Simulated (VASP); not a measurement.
VASP ran on this input.

**KPOINTS**
```
Automatic mesh
0
Gamma
8 8 8
0 0 0
```

File POSCAR:
```
HfGe
1
    3.3415400000     0.0000000000     0.0000000000
    0.0000000000     3.3415400000     0.0000000000
    0.0000000000     0.0000000000     3.3415400000
Hf Ge
1 1
Direct
  0.0000000000   0.0000000000   0.0000000000
  0.5000000000   0.5000000000   0.5000000000
```

INCAR:
```
SYSTEM = HfGe
PREC = Accurate
ENCUT = 400
EDIFF = 1E-6
NELM = 100
ALGO = Normal
LREAL = .FALSE.
LASPH = .TRUE.
ISMEAR = 1
SIGMA = 0.1
GGA = PE
LMAXMIX = 6
LWAVE = .FALSE.
LCHARG = .FALSE.
ISIF = 2
LSORBIT = .TRUE.
MAGMOM = 0 0 0 0 0 0
GGA_COMPAT = .FALSE.
```

POTCAR, in this order: Hf_pv Ge_d (PBE.64 set). Program: vasp_std.

Output of the run:

standard output:
```
 POSCAR found type information on POSCAR HfGe
 POSCAR found :  2 types and       2 ions
 Reading from existing POTCAR

 -----------------------------------------------------------------------------
|                                                                             |
|     EEEEEEE  RRRRRR   RRRRRR   OOOOOOO  RRRRRR      ###     ###     ###     |
|     E        R     R  R     R  O     O  R     R     ###     ###     ###     |
|     E        R     R  R     R  O     O  R     R     ###     ###     ###     |
|     EEEEE    RRRRRR   RRRRRR   O     O  RRRRRR       #       #       #      |
|     E        R   R    R   R    O     O  R   R                               |
|     E        R    R   R    R   O     O  R    R      ###     ###     ###     |
|     EEEEEEE  R     R  R     R  OOOOOOO  R     R     ###     ###     ###     |
|                                                                             |
|     ERROR: Noncollinear calculations require that VASP is compiled          |
|     without the flag -DNGXhalf and-DNGZhalf.                                |
|     You probably tried to run a noncollinear calculation                    |
|     (LNONCOLLINEAR=T) with the executable vasp_std. Use vasp_ncl            |
|     instead!                                                                |
|                                                                             |
|       ---->  I REFUSE TO CONTINUE WITH THIS SICK JOB ... BYE!!! <----       |
|                                                                             |
 -----------------------------------------------------------------------------
```

**Question.** From input and log, find the fault in this run and mend it.

**Answer.** The cause: LSORBIT needs the non-collinear program vasp_ncl. VASP stops with an error: ERROR: Noncollinear calculations require that VASP is compiled without the flag -DNGXhalf and-DNGZhalf. You probably tried to run a noncollinear calculation (LNONCOLLINEAR=T) with the executable vasp_std. Use vasp_ncl instead! ----> I REFUSE TO CONTINUE WITH THIS SICK JOB ... BYE!!! <---- To mend it, run vasp_ncl.

The mended run (PBE GGA with spin-orbit coupling, plane waves, VASP's PBE PAW potentials (set 64)) converges, and its OSZICAR ends with
```
   1 F= -.15681610E+02 E0= -.15680475E+02  d E =-.340489E-02  mag=    -0.0000     0.0000    -0.0000
```

The structure was generated: HfGe was put into the CsCl type (Pm-3m), which need not be its known phase. The cell was not relaxed at this level.
